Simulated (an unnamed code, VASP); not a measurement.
# Cross-check of Si between VASP and the unnamed code, part 2 of 2

One calculation is typed for both programs; each brings its own data sets. How far apart do they land? The cell is taken from a series of runs on this material, whose earlier steps may have relaxed, scaled, displaced or heated it; both programs get it as it stands.

VASP 6.6.1 and the unnamed code.

So far. Step 2 (VASP: single point, HSE06): The run ends at a pressure of -1.44 GPa, with forces up to 0.0074 eV/Å.

## (3) the unnamed code: single point, HSE06

Level of this step: the unnamed code beside VASP: Kohn-Sham DFT, plane waves, HSE06 (unnamed code).

The unnamed code runs on its PAW soft_1 files.

The same cell, functional, mesh and smearing now go to the unnamed code.

File input.yaml:

```yaml
crystal:
  lattice:
    - [3.88042909, 0.0, 0.0]
    - [-1.940214545, 3.3605501695, 0.0]
    - [0.0, 0.0, 9.3659356247]
  atoms:
    - { symbol: Si, position: [0.0, 0.0, 0.4993365506] }
    - { symbol: Si, position: [0.0, 0.0, 0.7506634494] }
    - { symbol: Si, position: [0.3333333333, 0.6666666667, 0.8326698839] }
    - { symbol: Si, position: [0.3333333333, 0.6666666667, 0.0839967827] }
    - { symbol: Si, position: [0.6666666667, 0.3333333333, 0.1660032173] }
    - { symbol: Si, position: [0.6666666667, 0.3333333333, 0.4173301161] }
kpoints:
  mp_grid: { grid: [6, 6, 2] }
scf:
  occupations: { method: fermi_dirac, width: 0.02 }
hamiltonian:
  xc: hse06
  pseudopotentials: { kind: paw, paw: { folder: soft_1 } }
basis:
  ecutwfc: 600
output:
  forces: true
  stress: true
```

Run with:

```
dft run input.yaml --threads 8 --pin off --max-ram 18432MiB --backend cpu --events-out ev --progress --plain --runs-dir out
```

Numbers of over 12 decimals in the logs are rounded to 6 here.

Log:

```text
Warning: output.stress: scf.convergence.dr2_threshold = 1e-7 eV (the SCF's general default) is looser than the 6e-10 eV advised for a printed stress (1e-10 eV for each atom of the cell: 6). What an SCF threshold leaves in a stress goes as its square root, and in the free energy as the threshold itself, and one threshold admits the most on a small cell: [figures from the program's tests cut] Set scf.convergence.dr2_threshold to 6e-10 eV or tighter. The threshold is an SCF's pass mark: one that does not reach it within its budget of iterations ends unconverged, or closes short of it on a stop that the run arms, and scf.convergence.dr2_threshold's page says what that costs each kind of run
Warning: output.stress: scf.exx.energy_threshold = 1e-6 eV is looser than the 6e-8 eV advised for a stress under a hybrid functional (1e-8 eV for each atom of the cell: 6). Every SCF of the exchange loop can meet its threshold on dr2 while the loop round them stops early: no threshold on dr2 bounds what that leaves in the stress. Set scf.exx.energy_threshold to 6e-8 eV or tighter. The threshold is the loop's pass mark: a loop that does not reach it within its budget of cycles ends unconverged, and scf.exx.energy_threshold's page has the law
Engine: dft, aarch64-unknown-linux-gnu
Pseudopotentials: kind: paw
Pseudopotential: Si, paw, valence charge 4, recommended cutoff 420 eV (normal), soft_1/Si.paw
Functional definition: HSE06
  parameter a = 0.25
  parameter omega = 0.11/bohr
  exchange = pbe_x - a*pbe_x_sr(omega) + a*exact_x_sr(omega)
  correlation = pbe_c
Crystal: 6 atoms, lattice volume = 122.135 Å³
Basis set: ecut = 600 eV, 4075 PW (Γ), exchange–correlation on 64×64×150 points (8 copies of the dense FFT grid, shifted against one another)
Bands: 18, of which v1, the nominal top of the filled ones, is band 12 counted from 1 (11 counted from 0)
Symmetry: 36 space group operations
Space group: R-3m (ITA 166), of the structure as read, at distance tolerance 5.0e-5 Å
k-points: 14 of 72
Non-local potential: Si, projectors of the file, l = 0: 2, l = 1: 2, l = 2: 1
PAW form: soft (Blöchl's): semilocal exchange-correlation on the pseudo side does not see the compensation charge
PAW frozen core: Si, regenerated for the run's functional, and the local potential with it (the file was generated under x = pbe(κ = 0.804, μ = 0.219515), c = pbe(β = 0.066725))
PAW one-centre angular grid: Si, 110 points (default); XC on 64 Gauss nodes
Initial density: superposition of atomic densities (chi_scale 0.1, normalization cell)
Initial wavefunctions: pseudopotential atomic-orbital guess
Functional: x = pbe(κ = 0.804, μ = 0.219515), c = pbe(β = 0.066725), warm-up for x = pbe(κ = 0.804, μ = 0.219515) + 0.25 (exact − pbe) at short range (hse, ω = 0.207870 Å⁻¹), c = pbe(β = 0.066725); HSE06 as pw.x's `hse` composes it (authors' and Libxc's form: `xc: wpbeh`)
SCF iter   1: F=—  HF=-3815.285196 eV  |F-HF|=—  |Δ(HF+E_count)|=         —  Δρ=4.55e-2  dr2=2.28e0  ethr=1.00e-1  ⟨swp⟩=4.9  Hψ=951  notcnv=0
preconditioner: auto → none  [insulator: Δε(μ)=0.923 eV  Ē_g=8.025 eV  σ=0.020 eV  W_gap=1.00  n_scr=24 (ndim 8)  ℏωp=16.5 eV  f_vac=0.000  D(μ)=0.00/eV (n_scr^D=0)]
SCF iter   2: F=—  HF=-3814.872685 eV  |F-HF|=—  |Δ(HF+E_count)|=   4.13e-1  Δρ=2.07e-2  dr2=4.13e-1  ethr=9.50e-3  ⟨swp⟩=2.9  Hψ=529  notcnv=0
iter 3 solved again at ethr=2.91e-6 eV; its pass at ethr=1.72e-3 eV (dr2=6.97e-4 eV) is discarded
SCF iter   3: F=—  HF=-3814.813625 eV  |F-HF|=—  |Δ(HF+E_count)|=   5.91e-2  Δρ=1.12e-3  dr2=9.60e-4  ethr=2.91e-6  ⟨swp⟩=7.4  Hψ=1682  notcnv=1  defer=10
SCF iter   4: F=-3814.814202 eV  HF=-3814.814166 eV  |F-HF|=3.58e-5  |Δ(HF+E_count)|=   5.41e-4  Δρ=2.10e-4  dr2=3.09e-5  ethr=2.91e-6  ⟨swp⟩=3.4  Hψ=546  notcnv=0  defer=7
SCF 1 stopped early in 4 iterations: F = -3814.814202 eV  dr2 = 3.09e-5
  greatest PAW one-centre occupation: 0.623 electrons in one spin orbital (limit 2), on the Si atom at site 5 (counted from 0), in its partial waves of l = 0
Initial density: handed on by an earlier stage of this run
Initial wavefunctions: those handed on with the density
Functional: x = pbe(κ = 0.804, μ = 0.219515) + 0.25 (exact − pbe) at short range (hse, ω = 0.207870 Å⁻¹), c = pbe(β = 0.066725); HSE06 as pw.x's `hse` composes it (authors' and Libxc's form: `xc: wpbeh`)
Exchange kernel: α = 0.2500, screened, ω = 0.2079 Å⁻¹, Wigner–Seitz truncation, v(0) = 1045.6483 eV·Å³, q-mesh 6×6×2, nearest image of the exchange supercell L = 18.73 Å, pair-density grid 24×24×48, without the augmentation charges, whose exchange is taken in its separable form by FFT convolution over the k-point mesh (sized by the pseudopotential files, 27×27×75 at the most), smooth part of the exact exchange by density-matrix convolution
Frozen-core exchange: fock
SCF iter   1: F=—  HF=-3817.729888 eV  |F-HF|=—  |Δ(HF+E_count)|=         —  Δρ=3.32e-3  dr2=1.03e-2  ethr=1.29e-6  ⟨swp⟩=8.9  Hψ=1441  notcnv=0
preconditioner: auto → none  [insulator: Δε(μ)=1.091 eV  Ē_g=9.088 eV  σ=0.020 eV  W_gap=1.00  n_scr=24 (ndim 8)  ℏωp=16.5 eV  f_vac=0.000  D(μ)=0.00/eV (n_scr^D=0)]
SCF iter   2: F=—  HF=-3817.724884 eV  |F-HF|=—  |Δ(HF+E_count)|=   5.00e-3  Δρ=8.11e-4  dr2=1.28e-3  ethr=1.29e-6  ⟨swp⟩=4.0  Hψ=777  notcnv=0
SCF iter   3: F=—  HF=-3817.734514 eV  |F-HF|=—  |Δ(HF+E_count)|=   9.63e-3  Δρ=4.39e-4  dr2=1.76e-4  ethr=1.29e-6  ⟨swp⟩=4.5  Hψ=898  notcnv=0
SCF iter   4: F=—  HF=-3817.734450 eV  |F-HF|=—  |Δ(HF+E_count)|=   6.40e-5  Δρ=3.79e-5  dr2=3.58e-5  ethr=6.63e-7  ⟨swp⟩=2.0  Hψ=420  notcnv=0
SCF iter   5: F=—  HF=-3817.734735 eV  |F-HF|=—  |Δ(HF+E_count)|=   2.84e-4  Δρ=8.55e-5  dr2=8.01e-6  ethr=4.20e-9  ⟨swp⟩=5.2  Hψ=1009  notcnv=0  defer=1
SCF iter   6: F=-3817.734732 eV  HF=-3817.734732 eV  |F-HF|=2.31e-8  |Δ(HF+E_count)|=   2.76e-6  Δρ=2.93e-6  dr2=7.91e-7  ethr=4.20e-9  ⟨swp⟩=3.2  Hψ=595  notcnv=0  defer=1
SCF 2 stopped early in 6 iterations: F = -3817.734732 eV  dr2 = 7.91e-7
  Residual-converged pass: ⟨swp⟩=4.0  Hψ=676  notcnv=0  max |occ|·‖R‖ = 6.4e-6 eV (tolerance 6.7e-6 eV)  dr2=7.91e-7  dr2_onsite=4.97e-10  max |Δocc| = 3.1e-20
  greatest PAW one-centre occupation: 0.627 electrons in one spin orbital (limit 2), on the Si atom at site 5 (counted from 0), in its partial waves of l = 0
hybrid outer 1: dexx = +1.182e-2 eV, tail = 6.21e-6 eV
Exchange kernel: α = 0.2500, screened, ω = 0.2079 Å⁻¹, Wigner–Seitz truncation, v(0) = 1045.6483 eV·Å³, q-mesh 6×6×2, nearest image of the exchange supercell L = 18.73 Å, pair-density grid 24×24×48, without the augmentation charges, whose exchange is taken in its separable form by FFT convolution over the k-point mesh (sized by the pseudopotential files, 27×27×75 at the most), smooth part of the exact exchange by density-matrix convolution
Frozen-core exchange: fock
SCF iter   1: F=—  HF=-3817.734692 eV  |F-HF|=—  |Δ(HF+E_count)|=         —  Δρ=1.16e-5  dr2=1.55e-7  ethr=1.29e-7  ⟨swp⟩=6.1  Hψ=689  notcnv=0
preconditioner: auto → none  [insulator: Δε(μ)=1.139 eV  Ē_g=9.103 eV  σ=0.020 eV  W_gap=1.00  n_scr=24 (ndim 8)  ℏωp=16.5 eV  f_vac=0.000  D(μ)=0.00/eV (n_scr^D=0)]
SCF iter   2: F=—  HF=-3817.734692 eV  |F-HF|=—  |Δ(HF+E_count)|=   1.92e-7  Δρ=5.06e-6  dr2=2.50e-8  ethr=5.33e-10  ⟨swp⟩=4.8  Hψ=708  notcnv=0  defer=4
SCF iter   3: F=—  HF=-3817.734692 eV  |F-HF|=—  |Δ(HF+E_count)|=   4.57e-9  Δρ=1.61e-6  dr2=1.68e-9  ethr=8.23e-11  ⟨swp⟩=3.7  Hψ=517  notcnv=0  defer=3
SCF iter   4: F=-3817.734692 eV  HF=-3817.734692 eV  |F-HF|=3.68e-11  |Δ(HF+E_count)|=   1.19e-8  Δρ=3.25e-7  dr2=1.28e-10  ethr=2.91e-12  ⟨swp⟩=4.6  Hψ=877  notcnv=0  defer=7
SCF 3 converged in 4 iterations: F = -3817.734692 eV  dr2 = 1.28e-10
  Residual-converged pass: ⟨swp⟩=2.6  Hψ=431  notcnv=0  max |occ|·‖R‖ = 7.6e-7 eV (tolerance 7.7e-7 eV)  dr2=1.28e-10  dr2_onsite=4.72e-13  max |Δocc| = 6.1e-21
hybrid outer 2: dexx = +2.490e-7 eV, tail = 5.95e-10 eV, Δε = 4.02e-4 eV (about 5.00e-6 eV left of the loop's levels), ΔF = 2.15e-4 eV/Å (tail 2.71e-5)
hybrid SCF converged: 2 outer / 10 inner (+4 warm-up), last move |dexx| = 2.49e-7 eV, tail = 5.95e-10 eV
Stability not checked: this state was not tested for a lower state beside it, because the functional holds exact exchange (a hybrid, or Hartree-Fock), whose exchange loop this test does not read (fock_operator; see scf.lower_state_search)
Free energy (F): -3817.734692 eV
Frozen-core exchange: fock
Harris-Foulkes:  -3817.734692 eV  (|F-HF|=3.68e-11)
Internal energy: -3817.734692 eV  (E = F + TS)
E sigma→0 (E₀):  -3817.734692 eV
Fermi energy:    6.367238 eV
--- Per-component energies (eV) ---
  E_band       = 4.308197
  E_kinetic    = 242.840101
  E_local      = -147.902907  (includes V_loc(G=0)·N_el)
  E_nonlocal   = 133.392019
  E_hartree    = 45.429562
  E_xc         = -275.342675
  E_vxc        = -233.126250  (∫ρ·V_xc dr)
  E_exx        = -33.365249  (= α·E_x^exact, valence–valence)
  E_paw        = -3100.613586  (= ΣΔE_a)
  E_vpaw       = -15.023375  (= ΣTr[D̂ρ^β])
  E_aug_tail   = 0.000051  (compensation charges beyond the density's cutoff)
  E_ewald      = -681.817310
  E_core_change = -0.354698  (= ΣΔE_core)
  E_smearing   = -0.000000  (= −TS)
  E_closure    = 0.000000  (closes the sum)
  Σ components = -3817.734692   (vs F -3817.734692, Δ=0.00e0)
--- Forces (eV/Å), atoms counted from 1 ---
  atom   1  Si    -0.00000000     0.00000000     0.00533279
  atom   2  Si    -0.00000000    -0.00000000    -0.00533279
  atom   3  Si     0.00000000     0.00000000     0.00533279
  atom   4  Si     0.00000000    -0.00000000    -0.00533279
  atom   5  Si     0.00000000     0.00000000     0.00533279
  atom   6  Si     0.00000000    -0.00000000    -0.00533279
  max |Σ_I F_I| component: 4.63e-17 eV/Å
--- Stress (GPa, compression-positive) ---
       -1.803693       0.000000      -0.000000
        0.000000      -1.803693       0.000000
       -0.000000      -0.000000       0.234472
  P = ⅓ Tr σ = -1.1243 GPa (-11.243 kbar)
--- Band table (eV; the first three rows and the last of 14) ---
  k-point 0: bands = [... 8 lower, 4.5561, 5.6646, 5.6646, 5.8086, 7.9675, 7.9675, 8.9586]
  k-point 1: bands = [... 8 lower, 5.1781, 5.1781, 5.1781, 5.1781, 7.7183, 8.6388, 8.6388]
  k-point 2: bands = [... 8 lower, 3.6832, 4.5214, 4.9864, 5.3169, 8.3081, 8.9066, 9.0121]
  k-point 13: bands = [... 8 lower, 1.4310, 2.7862, 2.7862, 2.7862, 9.8931, 9.8931, 9.8931]
  guard bands above this table: 3 of the run's 18 bands. The solve was not asked for them (output.publish_guard_bands: true or output.eigenvalues: true publishes all)
```

Together with a second run for the bands (not shown), it took 6.3 min on 8 threads of Arm Neoverse V1, shared host.

The run ends at a pressure of -1.12 GPa, with forces up to 0.0053 eV/Å.

## (4) Side by side

Known differences besides the potentials themselves: exact exchange at q = 0 is treated differently, which shows on coarse meshes; VASP keeps PBE cores, the unnamed code makes them for the functional; the cutoff is 600 eV in the unnamed code and 400 eV in VASP; VASP takes a coarser grid for exact exchange (PRECFOCK = Fast). Total energies have different zeros and are not compared.

Compared:

| quantity | unnamed code | VASP | difference |
| --- | --- | --- | --- |
| pressure (GPa) | -1.12 | -1.44 | +0.31 |
| gap on the k mesh (eV) | 1.139 | 1.149 | -0.010 |

The largest component of a force difference here is 2 meV/Å. A gap on the mesh is an upper bound, since the band edges may lie between its points.

## (5) Results

| Property | Result |
| --- | --- |
| difference in gap on the k mesh (single point, HSE06) | -0.010 eV |

**Reading.** The difference in gap on the k mesh is -0.010 eV (single point, HSE06), within the 0.08 eV picked in this series as the mark of a large difference. How closely two codes agree says nothing of how well the functional describes the real material.

[Lines on the potential files, build, host, timing and source positions are cut from VASP's logs without a mark.]

[Logs are printed without paths, hosts, clocks, repeated set-up lines and the standing remarks that a program may print on its own settings, such as how far it seeks lower states.]

[Hosts, paths, dates, database ids (printed as entryN), source tags and the programs' standing remarks are cut or masked in the printed files.]

[VASP runs that did not converge can be left out without a line of their own.]
